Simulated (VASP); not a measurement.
Method: RPBE GGA, VASP's PBE PAW potentials (set 64) (plane waves; VASP 6.6.1).

Input for VASP

### INCAR
```
SYSTEM = MgF2
PREC = Accurate; ENCUT = 520; LREAL = F
LASPH = T
EDIFF = 1E-7; NELM = 100; ALGO = Normal
ISMEAR = 0; SIGMA = 0.05
GGA = RP
IBRION = 2; NSW = 30; ISIF = 4
EDIFFG = -0.01
LWAVE = F; LCHARG = F
```

KPOINTS:
```
Automatic mesh
0
Gamma
5 5 7
0 0 0
```

File POSCAR:
```
MgF2
1.0
  4.7129481521   0.0000000000   0.0000000000
  0.0000000000   4.7129481521   0.0000000000
  0.0000000000   0.0000000000   3.0936043149
Mg F
2 4
Cart
  0.0000000000   0.0000000000   3.0936043149
  2.3564740761   2.3564740761   1.5468021574
  1.4320936268   1.4320936268   3.0936043149
  3.7885677029   0.9243804492   1.5468021574
  0.9243804492   3.7885677029   1.5468021574
  3.2808545253   3.2808545253   0.0000000000
```

POTCAR, in this order: Mg F (PBE.64 set). Program: vasp_std.

### Question
Predict the energy per atom (σ→0), band gap (on the k-mesh).

### Answer

| Property | Result |
|---|---|
| energy per atom (σ→0) | -5.004 eV/atom |
| band gap (on the k-mesh) | 7.04 eV |

### OSZICAR
```
...
       N       E                     dE             d eps       ncg     rms          rms(c)
DAV:   1    -0.300231143654E+02   -0.12075E-04   -0.14877E-01   960   0.358E+00    0.109E-01
DAV:   2    -0.300232988868E+02   -0.18452E-03   -0.30365E-03  1096   0.469E-01    0.600E-02
DAV:   3    -0.300232391629E+02    0.59724E-04   -0.44941E-05  1096   0.834E-02    0.227E-02
DAV:   4    -0.300232312752E+02    0.78877E-05   -0.26792E-05  1100   0.551E-02    0.446E-03
DAV:   5    -0.300232316336E+02   -0.35837E-06   -0.32679E-06  1048   0.148E-02    0.260E-03
DAV:   6    -0.300232317036E+02   -0.70013E-07   -0.13152E-07   680   0.397E-03
   3 F= -.30023232E+02 E0= -.30023232E+02  d E =-.541704E-03
```

The compound is MgF2 in the rutile structure. This cell is one point of a volume scan, at 0.97 of the reference volume. Symmetry was kept, so distortions that lower it aren't found.
